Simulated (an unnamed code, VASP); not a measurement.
# Cross-check of Ta2NOF (Ta2NOF MXene monolayer) between VASP and the unnamed code, part 2 of 2

One calculation is typed for both programs; each brings its own data sets. How far apart do they land? The structure shown is the end of the unnamed-code relaxation below.

VASP 6.6.1 and the unnamed code.

So far: Starting point; the unnamed code: relaxation, LDA; VASP: single point, LDA.

## Step 3: VASP: single point, LDA (continued)

Level of this step: LDA; plane waves and PAW (F, Ta_pv, N, O) (VASP).

Numbers of over 12 decimals in the logs are rounded to 6 here.

Parts of OUTCAR (step 3):

```text
ion  position               nearest neighbor table
   1  0.333  0.667  0.439-   2 2.26   2 2.26   2 2.26
   2  0.667  0.333  0.473-   4 2.07   4 2.07   4 2.07   1 2.26   1 2.26   1 2.26   3 2.87   3 2.87
                             3 2.87
   3  0.333  0.667  0.528-   5 2.07   5 2.07   5 2.07   4 2.16   4 2.16   4 2.16   2 2.87   2 2.87
                             2 2.87
   4  0.000  0.000  0.499-   2 2.07   2 2.07   2 2.07   3 2.16   3 2.16   3 2.16
   5  0.667  0.333  0.554-   3 2.07   3 2.07   3 2.07

  LATTYP: Found a hexagonal cell.
 ALAT       =     3.1079106586
 C/A-ratio  =    13.0476608520

 Subroutine GETGRP returns: Found  6 space group operations
 (whereof  6 operations were pure point group operations)

The static configuration has the point symmetry C_3v.

 Found     19 irreducible k-points:

   k-points           NKPTS =     19   k-points in BZ     NKDIM =     19   number of bands    NBANDS=     26

   dimension x,y,z NGX =    24 NGY =   24 NGZ =  320
   dimension x,y,z NGXF=    48 NGYF=   48 NGZF=  640

   ENCUT  =  520.0 eV  38.22 Ry    6.18 a.u.   5.78  5.78 75.40*2*pi/ulx,y,z

   NELECT =      40.0000    total number of electrons

 k-points in reciprocal lattice and weights: Automatic mesh
   0.00000000  0.00000000  0.00000000       0.007
   0.08333333  0.00000000  0.00000000       0.042
   0.16666667  0.00000000  0.00000000       0.042
   0.25000000  0.00000000  0.00000000       0.042
   0.33333333  0.00000000  0.00000000       0.042
   0.41666667  0.00000000  0.00000000       0.042
   0.50000000  0.00000000  0.00000000       0.021
   0.08333333  0.08333333  0.00000000       0.042
   0.16666667  0.08333333  0.00000000       0.083
[...]
0.33333333  0.25000000  0.00000000       0.083
   0.33333333  0.33333333  0.00000000       0.014

 dipolmoment           0.000000      0.000000      0.058531 electrons x Angstroem

 average (electrostatic) potential at core
       1 -84.9792       2 -47.1410       3 -47.4186       4 -73.6981       5 -80.4659

 E-fermi :  -2.7473

 k-point     1 :       0.0000    0.0000    0.0000
  band No.  band energies     occupation
    ...
     17      -7.8754      2.00000
     18      -7.8514      2.00000
     19      -4.3989      2.00000
     20      -4.3989      2.00000
     21      -3.3044      1.99997
     22      -1.6973      0.00000
     23      -1.4598      0.00000
     24      -1.1827      0.00000
     25      -1.1827      0.00000
     26      -0.2954      0.00000

 k-point     2 :       0.0833    0.0000    0.0000
  band No.  band energies     occupation
    ...
     17      -7.9530      2.00000
     18      -7.5982      2.00000
     19      -4.5718      2.00000
     20      -4.2391      2.00000
     21      -3.2432      1.99990
     22      -1.7663      0.00000
     23      -1.3513      0.00000
     24      -1.0228      0.00000
     25      -0.9704      0.00000
     26      -0.2140      0.00000

 k-point     3 :       0.1667    0.0000    0.0000
  band No.  band energies     occupation
    ...
     17      -8.1017      2.00000
     18      -7.4743      2.00000
     19      -4.9347      2.00000
     20      -3.7817      2.00000
     21      -3.2644      1.99994
     22      -1.6401      0.00000
     23      -1.0900      0.00000
     24      -0.6906      0.00000
     25      -0.5989      0.00000
     26      -0.0309      0.00000

  Total        0.5827297      0.5827297      0.4303302      0.0000000      0.0000000     -0.0000000
  in kB        2.7523828      2.7523828      2.0325607      0.0000000      0.0000000     -0.0000000
  external PRESSURE =       2.5124421 kB  Pullay stress =       0.0000000 kB

  energy-cutoff  :      520.00
  volume of cell :      339.21
      direct lattice vectors                 reciprocal lattice vectors
     3.107910659  0.000000000  0.000000000     0.321759571  0.185767975  0.000000000
    -1.553955329  2.691529583  0.000000000     0.000000000  0.371535950  0.000000000
     0.000000000  0.000000000 40.550964232     0.000000000  0.000000000  0.024660326

 POSITION                                       TOTAL-FORCE (eV/Angst)
 -----------------------------------------------------------------------------------
     -0.00000      1.79435     17.81135         0.000000     -0.000000     -0.055014
      1.55396      0.89718     19.19204        -0.000000     -0.000000     -0.104373
     -0.00000      1.79435     21.42671        -0.000000      0.000000      0.046711
      0.00000      0.00000     20.23138        -0.000000     -0.000000      0.012684
      1.55396      0.89718     22.45984        -0.000000     -0.000000      0.099992
 -----------------------------------------------------------------------------------
    total drift:                                0.000000     -0.000000     -0.000502

  FREE ENERGIE OF THE ION-ELECTRON SYSTEM (eV)
  ---------------------------------------------------
  free  energy   TOTEN  =       -51.8946579208 eV

  energy  without entropy=      -51.8849356244  energy(sigma->0) =      -51.88979677

 vacuum level on the upper side and lower side of the slab         2.573         1.306

 total charge
# of ion       s       p       d       tot
------------------------------------------
    1        1.730   4.324   0.000   6.054
    2        0.270   6.195   2.639   9.104
    3        0.294   6.262   2.451   9.007
    4        1.228   2.563   0.000   3.792
    5        1.553   3.470   0.000   5.023
--------------------------------------------------
tot          5.076  22.814   5.090  32.979

[... 3 further parts left out ...]
```

## Step 4: Differences

Known differences besides the potentials themselves: the two LDA forms differ slightly; the unnamed code cuts the interaction across the vacuum, VASP repeats the sheet with a dipole correction (LDIPOL); the data sets hold 44 valence electrons in the unnamed code (on its default PAW (the set named soft_2) files) and 40 in VASP; the cutoff is 420 eV in the unnamed code and 520 eV in VASP; VASP's log shows a relativistic correction to its local exchange, the unnamed code's none. Total energies have different zeros and are not compared.

Forces (eV/Å; atoms numbered as in POSCAR):

| atom | unnamed code x, y, z | VASP x, y, z |
| --- | --- | --- |
| F1 | 0.000, 0.000, 0.000 | 0.000, 0.000, -0.055 |
| Ta2 | 0.000, 0.000, -0.002 | 0.000, 0.000, -0.104 |
| Ta3 | 0.000, 0.000, 0.001 | 0.000, 0.000, 0.047 |
| N4 | 0.000, 0.000, 0.001 | 0.000, 0.000, 0.013 |
| O5 | 0.000, 0.000, 0.001 | 0.000, 0.000, 0.100 |

The forces differ by 41 meV/Å r.m.s., where the r.m.s. force is 0.001 eV/Å in the unnamed code and 0.042 eV/Å in VASP: the atoms lie near their places of rest in the unnamed code, so a percentage would say little (all taken over all components). Where the cell holds vacuum, a pressure given here is an average over it and none of the material.

## Step 5: Other set-ups

Further runs change the set-up of one program: the unnamed code's method, potentials or start, or VASP's data sets, cutoff or form of LDA. The table gives that difference for each run.

| run | r.m.s. force difference (meV/Å) |
| --- | --- |
| as above | 41 |
| VASP with the data sets F, Ta_sv_GW, N and O | 34 |

## Step 6: Results

```
r.m.s. force difference (single point, LDA) : 41 meV/Å
```

**Reading.** The r.m.s. force difference is 41 meV/Å (single point, LDA), beyond the 12 meV/Å picked in this series as the mark of a large difference. The data sets hold unlike numbers of valence electrons (44 in the unnamed code and 40 in VASP), so part of the differences may come from the potentials. For single point, LDA, no further run moves any of the tabulated differences by more than a quarter of its size. How closely two codes agree says nothing of how well the functional describes the real material.

[Lines on the potential files, build, host, timing and source positions are cut from VASP's logs without a mark.]

[Logs are printed without paths, hosts, clocks, repeated set-up lines and the standing remarks that a program may print on its own settings, such as how far it seeks lower states.]

[Hosts, paths, dates, database ids (printed as entryN), source tags and the programs' standing remarks are cut or masked in the printed files.]

[VASP runs that did not converge can be left out without a line of their own.]
